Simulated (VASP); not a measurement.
Data:

```
GaN
1.0
    5.24060     0.00000     0.00000
    0.00000     3.21966     0.00000
    0.00000     0.00000    31.86926
Ga N
12 12
Direct
  0.02775   0.00000   0.72503
  0.49213   0.50000   0.70796
  0.00178   0.50000   0.64468
  0.49581   0.00000   0.61755
  0.00034   0.00000   0.55814
  0.49938   0.50000   0.52945
  0.99938   0.50000   0.47055
  0.50034   0.00000   0.44186
  0.99581   0.00000   0.38245
  0.50178   0.50000   0.35532
  0.99213   0.50000   0.29204
  0.52775   0.00000   0.27497
  0.37296   0.00000   0.73333
  0.86811   0.50000   0.70527
  0.37603   0.50000   0.64624
  0.87435   0.00000   0.61682
  0.37661   0.00000   0.55851
  0.87675   0.50000   0.52919
  0.37675   0.50000   0.47081
  0.87661   0.00000   0.44149
  0.37435   0.00000   0.38318
  0.87603   0.50000   0.35376
  0.36811   0.50000   0.29473
  0.87296   0.00000   0.26667
```

Level of theory: PBE GGA, VASP's PBE PAW potentials (set 64) (plane waves; VASP). Run with PREC = Normal, LREAL = Auto, 450 eV cut-off, 4×6×1 Γ-centred mesh, Gaussian smearing of 0.050 eV, potentials Ga_d N.

**Question.** What does the run give for the energy per atom (σ→0), band gap (on the k-mesh) with the smallest direct gap where there is one?

**Answer.** 
```yaml
band gap (on the k-mesh): 1.51 eV
smallest direct gap (on the k-mesh): 1.51 eV
energy per atom (σ→0): -5.946 eV/atom
```

Total energies compare only between runs with the same potentials, cut-off and functional.

The cell is a thin slab with vacuum, built from GaN (wurtzite): (100) face.
